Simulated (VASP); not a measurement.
# Ti5B7N12 in VASP: notebook

Runs on Ti5B7N12. Level: PBE. Tasks: single point.

All numbers are computed with VASP 6.6.1; they aren't measurements. Logs are shortened: lines on timing, memory, paths and dates and some standing lists are left out, and cuts for length are marked.

### 1 The cell of the first run

The cell holds a disordered packing, 24 atoms: a = 6.067 Å, b = 6.189 Å, c = 6.166 Å, α = 90.90°, β = 87.36°, γ = 92.70°.

### 2 Single point, PBE

The input, INCAR:

```
PREC = Accurate
ENCUT = 520
EDIFF = 1E-6
ISMEAR = -1
SIGMA = 0.3447
LREAL = F
LASPH = T
NELM = 120
ALGO = Normal
ISIF = 2
LWAVE = F
LCHARG = T
GGA = PE
LELF = T
LVHAR = T
NBANDS = 88
ISYM = 0
GGA_COMPAT = F
```

The input, KPOINTS:

```
Automatic mesh
0
Gamma
  1 1 1
  0.25 0.25 0.25
```

The input, POSCAR:

```
Ti5B7N12
1.0
    6.0637790000     -0.1437410000      0.1403350000
   -0.1437410000      6.1871700000     -0.0470690000
    0.1403350000     -0.0470690000      6.1640550000
Ti N B
5 12 7
Direct
    0.1677851087      0.2929349192      0.2622648614
    0.5833787390      0.2113860720      0.6287390810
    0.3063188413      0.8975587966      0.3412922079
    0.3470101570      0.5363261833      0.8760263604
    0.7074566428      0.5643454569      0.2034620470
    0.1156291341      0.8543469748      0.6270650478
    0.6538374096      0.8925332459      0.1490509696
    0.1982000259      0.2518189329      0.8803687613
    0.5966745327      0.4226751762      0.9581163013
    0.4145748405      0.1754533044      0.3984367517
   -0.0519730160      0.6581323527      0.9205507194
    0.5640278421      0.7801749000      0.7287771127
    0.3766879742      0.2045479494      0.8956304512
    0.8370605611      0.4322568270      0.4012311705
    0.2156786658      0.4841019421      0.5641111133
    0.8159728948      0.0531518155      0.7464267023
    0.9214102401      1.0425361558      0.3622341183
    0.8210274831      0.4770658653      0.8648855536
    0.0135502342      0.4825147465      0.5798092188
    0.8546786311      1.0596959787      0.1594001845
    0.9160781467      0.9311696509      0.5573294524
    1.0082324526      0.0998557232      0.9110028719
    0.0201104568     -0.1295092598      0.8573901316
    0.5963677278      0.9197654856      0.8473289379
```

Potentials or basis: VASP PAW PBE potentials, release 64 (Ti_sv, N, B).

On the command line:

```console
$ cat potpaw_PBE.64/Ti_sv/POTCAR potpaw_PBE.64/N/POTCAR potpaw_PBE.64/B/POTCAR > POTCAR
$ mpirun -np 1 vasp_std > vasp.out
```

OUTCAR:

```text
PREC = Accurate
   ENCUT = 520
   EDIFF = 1E-6
   ISMEAR = -1
   LREAL = F
   LASPH = T
   NELM = 120
   ISIF = 2
   GGA = PE
   ISYM = 0

 ion  position               nearest neighbor table
   1  0.168  0.293  0.262-  10 1.93  17 2.18  15 2.21  14 2.34  20 2.43  19 2.44   3 2.68
   2  0.583  0.211  0.629-  10 1.79  16 1.93  13 2.02  24 2.28   4 2.90
   3  0.306  0.898  0.341-  10 1.85   6 2.08   1 2.68
   4  0.347  0.536  0.876-   9 1.80   8 1.94  13 2.08  15 2.13  12 2.14   2 2.90
   5  0.707  0.564  0.203-  14 1.72   9 1.87   7 2.11  18 2.23  11 2.29
   6  0.116  0.854  0.627-  21 1.41  23 1.51   3 2.08
   7  0.654  0.893  0.149-  20 1.56  24 1.92   5 2.11
   8  0.198  0.252  0.880-  13 1.14  22 1.46   4 1.94
   9  0.597  0.423  0.958-  18 1.48   4 1.80   5 1.87
  10  0.415  0.175  0.398-   2 1.79   3 1.85   1 1.93
  11  0.948  0.658  0.921-  18 1.38  23 1.42   5 2.29
  12  0.564  0.780  0.729-  24 1.14   4 2.14
  13  0.377  0.205  0.896-   8 1.14   2 2.02   4 2.08
  14  0.837  0.432  0.401-  19 1.59   5 1.72   1 2.34
  15  0.216  0.484  0.564-  19 1.23   4 2.13   1 2.21
  16  0.816  0.053  0.746-  21 1.50  22 1.59  24 1.64  23 1.87   2 1.93
  17  0.921  0.043  0.362-  20 1.34  21 1.39   1 2.18
  18  0.821  0.477  0.865-  11 1.38   9 1.48  19 2.06   5 2.23
  19  0.014  0.483  0.580-  15 1.23  14 1.59  18 2.06   1 2.44
  20  0.855  0.060  0.159-  17 1.34   7 1.56  22 1.77   1 2.43
  21  0.916  0.931  0.557-  17 1.39   6 1.41  16 1.50  23 2.03
  22  0.008  0.100  0.911-  23 1.46   8 1.46  16 1.59  20 1.77
  23  0.020  0.870  0.857-  11 1.42  22 1.46   6 1.51  16 1.87  21 2.03
  24  0.596  0.920  0.847-  12 1.14  16 1.64   7 1.92   2 2.28

IMPORTANT INFORMATION: All symmetrisations will be switched off!
NOSYMM: (Re-)initialisation of all symmetry stuff for point group C_1.

----------------------------------------------------------------------------------------

                                     Primitive cell

  volume of cell :     231.0000

  direct lattice vectors                    reciprocal lattice vectors
     6.063779000 -0.143741000  0.140335000     0.165090219  0.003807022 -0.003729484
    -0.143741000  6.187170000 -0.047069000     0.003807022  0.161721962  0.001148243
     0.140335000 -0.047069000  6.164055000    -0.003729484  0.001148243  0.162324545

  length of vectors
     6.067105665  6.189018466  6.165831935     0.165176217  0.161770841  0.162371443

  position of ions in fractional coordinates (direct lattice)
     0.167785109  0.292934919  0.262264861
     0.583378739  0.211386072  0.628739081
     0.306318841  0.897558797  0.341292208
     0.347010157  0.536326183  0.876026360
     0.707456643  0.564345457  0.203462047
     0.115629134  0.854346975  0.627065048
[... 16 lines left out ...]
     0.020110457  0.870490740  0.857390132
     0.596367728  0.919765486  0.847328938

  ion indices of the primitive-cell ions
   primitive index   ion index
                 1           1
                 2           2
                 3           3
                 4           4
                 5           5
                 6           6
[... 16 lines left out ...]
                23          23
                24          24

----------------------------------------------------------------------------------------

 KPOINTS: Automatic mesh

Automatic generation of k-mesh.
 Grid dimensions read from file:
 generate k-points for:    1    1    1

 Generating k-lattice:

  Cartesian coordinates                     Fractional coordinates (reciprocal lattice)
     0.165090219  0.003807022 -0.003729484     1.000000000 -0.000000000  0.000000000
     0.003807022  0.161721962  0.001148243    -0.000000000  1.000000000 -0.000000000
    -0.003729484  0.001148243  0.162324545     0.000000000 -0.000000000  1.000000000

  Length of vectors
     0.165176217  0.161770841  0.162371443

  Shift w.r.t. Gamma in fractional coordinates (k-lattice)
     0.250000000  0.250000000  0.250000000

 Subroutine IBZKPT returns following result:
 ===========================================

 Found      1 irreducible k-points:

 Following reciprocal coordinates:
            Coordinates               Weight
  0.250000  0.250000  0.250000      2.000000
   k-points           NKPTS =      1   k-points in BZ     NKDIM =      1   number of bands    NBANDS=     88
   number of dos      NEDOS =    301   number of ions     NIONS =     24
   total plane-waves  NPLWV = 110592
   dimension x,y,z NGX =    48 NGY =   48 NGZ =   48
   dimension x,y,z NGXF=    96 NGYF=   96 NGZF=   96
   ions per type =               5  12   7
   NGX,Y,Z   is equivalent  to a cutoff of  13.15, 12.89, 12.94 a.u.
   NGXF,Y,Z  is equivalent  to a cutoff of  26.31, 25.79, 25.88 a.u.
 SYSTEM =  unknown system
   PREC   = accura    normal or accurate (medium, high low for compatibility)
   ISTART =      0    job   : 0-new  1-cont  2-samecut
   ICHARG =      2    charge: 1-file 2-atom 10-const
   ISPIN  =      1    spin polarized calculation?
   LNONCOLLINEAR =      F non collinear calculations
   LSORBIT =      F    spin-orbit coupling
   LASPH  =      T    aspherical Exc in radial PAW
   ENCUT  =  520.0 eV  38.22 Ry    6.18 a.u.  11.28 11.51 11.46*2*pi/ulx,y,z
   NELM   =    120;   NELMIN=  2; NELMDL= -5     # of ELM steps
   EDIFF  = 0.1E-05   stopping-criterion for ELM
   LREAL  =      F    real-space projection
   EDIFFG = 0.1E-04   stopping-criterion for IOM
   NSW    =      0    number of steps for IOM
   IBRION =     -1    ionic relax: 0-MD 1-quasi-New 2-CG
   NFREE  =      0    steps in history (QN), initial steepest desc. (CG)
   ISIF   =      2    stress and relaxation
   ISYM   =      0    0-nonsym 1-usesym 2-fastsym
   POTIM  = 0.5000    time-step for ionic-motion
   TEBEG  =    0.0;   TEEND  =   0.0 temperature during run
   PSTRESS=    0.0 pullay stress
   NELECT =     141.0000    total number of electrons
   NUPDOWN=      -1.0000    fix difference up-down
   EMIN   =  10.00;   EMAX   =-10.00  energy-range for DOS
   EFERMI =   0.00;   METHOD = LEGACY
   ISMEAR =    -1;   SIGMA  =   0.34  broadening in eV -4-tet -1-fermi 0-gaus
   EFERMI_NEDOS =   21; number of points for ismear=-14 and -15
   IALGO  =     38    algorithm
   IMIX   =      4    mixing-type and parameters
     AMIX     =   0.40;   BMIX     =  1.00
     AMIX_MAG =   1.60;   BMIX_MAG =  1.00
  volume/ion in A,a.u.               =       9.63        64.95
  Fermi-wavevector in a.u.,A,eV,Ry     =   1.388707  2.624275 26.238922  1.928506
  Thomas-Fermi vector in A             =   2.512807
   LORBIT       =      0    0 simple, 1 ext, 2 COOP (PROOUT), +10 PAW based schemes
   GGA     = PE    functional components
   LHFCALC =     F    Hartree Fock is set to
   AEXX    =    0.0000 exact exchange contribution
   IVDW    =     0    specifies the selected vdW correction
   LEPSILON=     F    determine dielectric tensor
   LRPA    =     F    only Hartree local field effects (RPA)
 non-spin polarized calculation
  energy-cutoff  :      520.00
  volume of cell :      231.00
 maximum number of plane-waves:      6222
 NGX is ok and might be reduce to    48
   NGX = 23   NGY = 23   NGZ = 23

 number of electron     141.0000005 magnetization

 Free energy of the ion-electron system (eV)
  ---------------------------------------------------
  ext. energy  EPLUGINS =         0.00000000
  ---------------------------------------------------
  free energy    TOTEN  =      -184.26191265 eV

  energy without entropy =     -181.07387518  energy(sigma->0) =     -182.66789392

 E-fermi :   6.7328     XC(G=0): -11.2763

 val. band max:        6.6054365141   @ k =   0.2500   0.2500   0.2500
 cond. band min:       6.7392529270   @ k =   0.2500   0.2500   0.2500
 fundamental gap:      0.1338164129
 Fermi energy:         6.7327935866

 k-point     1 :       0.2500    0.2500    0.2500
  band No.  band energies     occupation
      1     -50.9013      2.00000
      2     -50.7738      2.00000
      3     -50.6860      2.00000
      4     -50.5726      2.00000
      5     -50.4121      2.00000
      6     -27.3710      2.00000
[... 74 lines left out ...]
     81       8.5225      0.01106
     82       8.6518      0.00761
 [bands above 82 left out]

------------------------ aborting loop because EDIFF is reached ----------------------------------------

  FORCE on cell =-STRESS in cart. coord.  units (eV):
  Direction    XX          YY          ZZ          XY          YZ          ZX
  --------------------------------------------------------------------------------------
  -------------------------------------------------------------------------------------
  Total       38.5796072     49.5067867     24.5150525    -10.3653160     14.9221584     17.7543651
  in kB      267.5816965    343.3707840    170.0322997    -71.8920964    103.4975926    123.1413038
  external PRESSURE =     260.3282601 kB  Pullay stress =       0.0000000 kB

 VOLUME and BASIS-vectors are now :
 -----------------------------------------------------------------------------
  energy-cutoff  :      520.00
  volume of cell :      231.00
      direct lattice vectors                 reciprocal lattice vectors
     6.063779000 -0.143741000  0.140335000     0.165090219  0.003807022 -0.003729484
    -0.143741000  6.187170000 -0.047069000     0.003807022  0.161721962  0.001148243
     0.140335000 -0.047069000  6.164055000    -0.003729484  0.001148243  0.162324545

 POSITION                                       TOTAL-FORCE (eV/Angst)
 -----------------------------------------------------------------------------------
      1.01211      1.77598      1.62637        -1.029895      1.011246      1.426433
      3.59533      1.19443      3.94750         1.194919      3.022847     -0.130395
      1.77633      5.49325      2.10448         0.662671     -1.391936      0.953889
      2.15004      3.22723      5.42333        -2.314706      3.666813     -2.792658
      4.23729      3.38043      1.32687        -1.657416      4.870319     -1.388587
      0.66634      5.23985      3.84128         0.523609      0.108678     -0.761778
[... 16 lines left out ...]
      0.11714      5.34263      5.24685         1.722451     -6.702791     -2.152983
      3.60294      5.56514      5.26338         5.558107     11.819921     13.479492
 -----------------------------------------------------------------------------------
    total drift:                               -0.000746     -0.000565     -0.000371

  FREE ENERGIE OF THE ION-ELECTRON SYSTEM (eV)
  ---------------------------------------------------
  free  energy   TOTEN  =      -184.2619126509 eV

  energy  without entropy=     -181.0738751791  energy(sigma->0) =     -182.66789392
```

It took 2 min on 1 thread of Intel Xeon 8259CL, shared host; peak memory 0.31 GiB.

Results:

* Free energy: -184.2619 eV
* Pressure: 26.0 GPa
* Largest force: 20.199 eV/Å
* Band gap on the k mesh: zero (an odd number of electrons rules out a gap without spin polarisation)

Forces on the atoms (eV/Å):
```
Ti   -1.030   1.011   1.426
Ti    1.195   3.023  -0.130
Ti    0.663  -1.392   0.954
Ti   -2.315   3.667  -2.793
Ti   -1.657   4.870  -1.389
N     0.524   0.109  -0.762
N    -1.210   0.621  -2.425
N   -12.821   2.597   0.980
N     5.569   0.138   0.599
N    -0.718  -0.793  -1.851
N     0.315  -1.384   2.848
N    -6.326 -14.518 -12.539
N    10.369  -5.904  -0.897
N     3.425  -0.569   4.524
N     8.826  -0.744  -1.086
N     0.540   0.486   2.574
N     2.989  -0.316  -0.069
B    -0.292   0.593  -1.706
B   -10.950  -0.641  -1.389
B    -2.431  -2.552  -0.911
B     0.981   1.608   0.023
B    -2.926   4.972   2.692
B     1.722  -6.703  -2.153
B     5.558  11.820  13.479
```

Caveat: the k points lie up to 1.04 Å⁻¹ apart, too coarse for converged energies and pressures of a metal; the standard files for N, O and F lose accuracy on very short bonds; the atoms stand as in a frame of molecular dynamics; so wide a smearing shifts energies and pressures.

(Part 1 of 2 ends here.)
